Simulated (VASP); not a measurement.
Set up this calculation in VASP 6.6.1, as the native input.

- Task: relaxation of cell and atoms
- Functional: PBE
- Potentials or basis: VASP PAW PBE potentials, release 64 (S)
- Cutoff: 600 eV
- k mesh: 19 × 19 × 19
- Occupations: fermi-dirac, width 0.05 eV
- Spin: no spin polarisation
- Target pressure: 390 GPa
- Dipole correction: no
- Further INCAR settings: ALGO = Normal; EDIFF = 1e-06; IBRION = 2; EDIFFG = -0.005; NSW = 32; ISIF = 3
- Target pressure: 390 GPa

The structure of S lies in POSCAR:

```
S
1.0
    1.8775208806      0.0000000000      0.0000000000
    0.0000000000      1.8775208806      0.0000000000
    0.0000000000      0.0000000000      1.8775208806
S
1
Direct
    0.0000000000      0.0000000000      0.0000000000
```

This isn't the form of S at room conditions, which is orthorhombic, of S8 rings.

These files were run (other wordings do the same):

INCAR

```
SYSTEM = S
PREC = Accurate
ENCUT = 600
EDIFF = 1E-6
ISMEAR = -1
SIGMA = 0.05
LREAL = .False.
LASPH = .True.
NELM = 80
ALGO = Normal
ISIF = 3
LWAVE = .False.
LCHARG = .False.
GGA = PE
IBRION = 2
NSW = 32
EDIFFG = -0.005
PSTRESS = 3900.0
```

KPOINTS

```
regular mesh
0
Gamma
  19 19 19
  0 0 0
```

Potentials or basis: VASP PAW PBE potentials, release 64 (S).

Launch:

```sh
$ cat potpaw_PBE.64/S/POTCAR > POTCAR
$ mpirun -np 1 vasp_std > vasp.out
```

It gave:

| Quantity | Value |
| --- | --- |
| Relaxed volume | 6.57 Å³/atom |
| Relaxed cell | a = 1.873 Å, b = 1.873 Å, c = 1.873 Å, α = 90.00°, β = 90.00°, γ = 90.00° |
| Space group after relaxing (to 0.05 Å) | Pm-3m (No. 221) |
| Energy change on relaxing (the enthalpy is what falls) | +107.0 meV/atom |
| Ionic steps | 4 |
| Pressure after relaxing | 390.0 GPa |
| Band gap on the k mesh | none (metal or under the smearing width) |

Caveat: the cell is relaxed towards a set pressure, so the enthalpy falls and the energy may rise.

Wall time 15 s on 1 thread of Intel(R) Xeon(R) Platinum 8259CL CPU @ 2.50GHz (Skylake/Cascade Lake), with other jobs on the host, peak memory 0.11 GiB.
